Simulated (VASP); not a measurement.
Calculation: PBEsol GGA, VASP's PBE PAW potentials (set 64) (plane waves; VASP).

A VASP calculation is set up with these files.

INCAR:
```
SYSTEM = Li4MoO5
PREC = Accurate
ENCUT = 520
EDIFF = 1E-7
NELM = 100
ALGO = Normal
LREAL = .FALSE.
LASPH = .TRUE.
ISMEAR = 0
SIGMA = 0.01
GGA = PS
LMAXMIX = 4
LWAVE = .FALSE.
LCHARG = .FALSE.
LCALCPOL = .TRUE.
DIPOL = 0.123 0.137 0.151
ISIF = 2
```

File POSCAR:
```
Li4MoO5
1
   -3.2335060692     3.2335060635     2.0959560170
    3.2335060692    -3.2335060635     2.0959560170
    3.2335060635     3.2335060692    -2.0959560170
Li Mo O
4 1 5
Direct
  0.8126473112   0.5985063209   0.4110980095
  0.5985063209   0.1874083114   0.7858590097
  0.1874083114   0.4015493017   0.5889019905
  0.4015493017   0.8126473112   0.2141409903
  0.0238187402   0.0238187402   0.0000000000
  0.2660006826   0.0805836564   0.3632943402
  0.0805836564   0.7172893161   0.8145829738
  0.7172893161   0.9027063424   0.6367056598
  0.9027063424   0.2660006826   0.1854170262
  0.4911200170   0.4911200170   0.0000000000
```

### KPOINTS
```
Automatic mesh
0
Gamma
7 7 7
0 0 0
```

POTCAR, in this order: Li_sv Mo_sv O (PBE.64 set). Program: vasp_std.

The run wrote:

OUTCAR:
```
 ion  position               nearest neighbor table
   1  0.813  0.599  0.411-   7 1.97   6 2.08   8 2.10  10 2.12   6 2.15   9 2.19   5 2.87   5 2.91
  LATTYP: Found a body centered tetragonal cell.
 ALAT       =     6.4670121327
 C/A-ratio  =     0.6481991912
 Subroutine PRICEL returns:
 Original cell was already a primitive cell.
 Subroutine GETGRP returns: Found  4 space group operations
The static configuration has the point symmetry     .
The dynamic configuration has the point symmetry     .
 Subroutine INISYM returns: Found  4 space group operations
 Subroutine IBZKPT returns following result:
 Found     52 irreducible k-points:

 Following reciprocal coordinates:
            Coordinates               Weight
  0.000000  0.000000  0.000000      1.000000
  0.142857  0.000000 -0.000000      8.000000
  0.285714  0.000000 -0.000000      8.000000
  0.428571  0.000000 -0.000000      8.000000
  0.142857  0.142857 -0.000000      8.000000
  0.285714  0.142857 -0.000000      8.000000
 -0.142857 -0.285714 -0.000000      8.000000
  0.428571  0.142857 -0.000000      8.000000
 -0.142857 -0.428571  0.000000      8.000000
 -0.428571  0.142857  0.000000      8.000000
 -0.142857  0.428571 -0.000000      8.000000
 -0.285714  0.142857 -0.000000      8.000000
 -0.142857  0.285714 -0.000000      8.000000
 -0.142857  0.142857  0.000000      4.000000
  0.285714  0.285714 -0.000000      8.000000
  0.428571  0.285714 -0.000000      8.000000
 -0.285714 -0.428571  0.000000      8.000000
 -0.428571  0.285714 -0.000000      8.000000
 -0.285714  0.428571 -0.000000      8.000000
 -0.285714  0.285714  0.000000      4.000000
  0.428571  0.428571  0.000000      8.000000
 -0.428571  0.428571 -0.000000      4.000000
  0.142857  0.142857  0.142857      8.000000
  0.285714  0.142857  0.142857      8.000000
 -0.142857 -0.285714 -0.142857      8.000000
 -0.142857  0.142857  0.142857      4.000000
  0.285714  0.285714  0.142857      8.000000
  0.428571  0.285714  0.142857      8.000000
 -0.285714  0.285714  0.142857      4.000000
 -0.285714  0.285714 -0.142857      4.000000
 -0.142857  0.285714  0.142857      8.000000
 -0.428571  0.428571  0.142857      4.000000
 -0.428571  0.428571 -0.142857      4.000000
 -0.285714  0.428571  0.142857      8.000000
 -0.428571  0.285714 -0.142857      8.000000
 -0.142857  0.428571  0.142857      8.000000
 -0.428571 -0.428571  0.142857      8.000000
 -0.285714 -0.428571  0.142857      8.000000
  0.428571  0.285714 -0.142857      8.000000
 -0.142857 -0.428571  0.142857      8.000000
 Subroutine IBZKPT_HF returns following result:
   k-points           NKPTS =     52   k-points in BZ     NKDIM =     52   number of bands    NBANDS=     34
   number of dos      NEDOS =    301   number of ions     NIONS =     10
   total plane-waves  NPLWV =  64000
   dimension x,y,z NGX =    40 NGY =   40 NGZ =   40
   dimension x,y,z NGXF=    80 NGYF=   80 NGZF=   80
   ions per type =               4   1   5
   PREC   = accura    normal or accurate (medium, high low for compatibility)
   ISTART =      0    job   : 0-new  1-cont  2-samecut
   ICHARG =      2    charge: 1-file 2-atom 10-const
   ISPIN  =      1    spin polarized calculation?
   LNONCOLLINEAR =      F non collinear calculations
   LSORBIT =      F    spin-orbit coupling
   INIWAV =      1    electr: 0-lowe 1-rand  2-diag
   ENCUT  =  520.0 eV  38.22 Ry    6.18 a.u.   9.35  9.35  9.35*2*pi/ulx,y,z
   NELM   =    100;   NELMIN=  2; NELMDL= -5     # of ELM steps
   EDIFF  = 0.1E-06   stopping-criterion for ELM
   LREAL  =      F    real-space projection
   NLSPLINE    = F    spline interpolate recip. space projectors
...
```

**OSZICAR**
```
       N       E                     dE             d eps       ncg     rms          rms(c)
DAV:   1     0.512915565410E+03    0.51292E+03   -0.30084E+04  3536   0.179E+03
DAV:   2    -0.392369227122E+02   -0.55215E+03   -0.53860E+03  4192   0.483E+02
DAV:   3    -0.784116741177E+02   -0.39175E+02   -0.39057E+02  4996   0.117E+02
DAV:   4    -0.813282647998E+02   -0.29166E+01   -0.29082E+01  5672   0.266E+01
DAV:   5    -0.814895047523E+02   -0.16124E+00   -0.16122E+00  4870   0.440E+00    0.603E+01
DAV:   6    -0.680151353969E+02    0.13474E+02   -0.76088E+01  4000   0.530E+01    0.110E+01
DAV:   7    -0.674735115155E+02    0.54162E+00   -0.14280E+01  4066   0.239E+01    0.137E+01
DAV:   8    -0.670459872525E+02    0.42752E+00   -0.16340E+00  4108   0.911E+00    0.196E+00
DAV:   9    -0.670442217067E+02    0.17655E-02   -0.14407E-01  5302   0.205E+00    0.116E+00
DAV:  10    -0.670397718679E+02    0.44498E-02   -0.28621E-02  4058   0.133E+00    0.240E-01
DAV:  11    -0.670395255637E+02    0.24630E-03   -0.54254E-03  4772   0.441E-01    0.110E-01
DAV:  12    -0.670395009398E+02    0.24624E-04   -0.31730E-04  4326   0.119E-01    0.497E-02
DAV:  13    -0.670394881587E+02    0.12781E-04   -0.18048E-04  4082   0.944E-02    0.191E-02
DAV:  14    -0.670394877028E+02    0.45587E-06   -0.18748E-05  5314   0.257E-02    0.654E-03
DAV:  15    -0.670394875770E+02    0.12588E-06   -0.22495E-06  3992   0.902E-03    0.327E-03
DAV:  16    -0.670394876530E+02   -0.76028E-07   -0.66501E-07  3678   0.491E-03
   1 F= -.67039488E+02 E0= -.67039488E+02  d E =-.297520E-77
```

OUTCAR:
```
------------------------ aborting loop because EDIFF is reached ----------------------------------------
  FORCE on cell =-STRESS in cart. coord.  units (eV):
  Direction    XX          YY          ZZ          XY          YZ          ZX
  --------------------------------------------------------------------------------------
  Total        1.0308915      1.0308915     -4.2122930     -0.0000001     -0.0000000     -0.0000000
  in kB       18.8423056     18.8423056    -76.9909431     -0.0000012     -0.0000000     -0.0000000
  external PRESSURE =     -13.1021106 kB  Pullay stress =       0.0000000 kB
  volume of cell :       87.66
      direct lattice vectors                 reciprocal lattice vectors
    -3.233506069  3.233506064  2.095956017    -0.000000000  0.154630914  0.238554624
     3.233506069 -3.233506064  2.095956017     0.154630914  0.000000000  0.238554624
     3.233506064  3.233506069 -2.095956017     0.154630914  0.154630915  0.000000000
 POSITION                                       TOTAL-FORCE (eV/Angst)
 -----------------------------------------------------------------------------------
      0.63686      2.02171      2.09607        -0.055417     -0.164449     -0.021457
      1.21179      3.87037      0.00012         0.164449     -0.055417     -0.021457
      2.59664      1.21179      0.00012         0.055417      0.164449     -0.021457
      2.02171     -0.63686      2.09607        -0.164449      0.055417     -0.021457
      0.00000      0.00000      0.09985         0.000000      0.000000      1.661151
      0.57517      1.77426     -0.03502         0.096571      0.354373     -0.160491
      4.69275      0.57517     -0.03502        -0.354373      0.096571     -0.160491
      2.65834      1.45924      2.06093        -0.096571     -0.354373     -0.160491
     -1.45924      2.65834      2.06093         0.354373     -0.096571     -0.160491
      0.00000      0.00000      2.05873         0.000000      0.000000     -0.933357
 -----------------------------------------------------------------------------------
    total drift:                               -0.000002     -0.000002     -0.000699
  FREE ENERGIE OF THE ION-ELECTRON SYSTEM (eV)
  ---------------------------------------------------
  free  energy   TOTEN  =       -67.0394876530 eV

  energy  without entropy=      -67.0394876530  energy(sigma->0) =      -67.03948765

            Ionic dipole moment: p[ion]=(    -0.77604     4.29410    -6.17051 ) |e| Angst

 Total electronic dipole moment: p[elc]=(    -0.00000    -0.00000     0.95040 ) |e| Angst
```
(Selected blocks of OUTCAR.)

The structure comes from a computed database's Li4MoO5 entry (I4); how it stands against other phases isn't given here. It was relaxed first, and its atoms were then moved halfway towards a centrosymmetric arrangement, as a point on a polarization path. The cell shown is therefore not at equilibrium, and large forces remain.
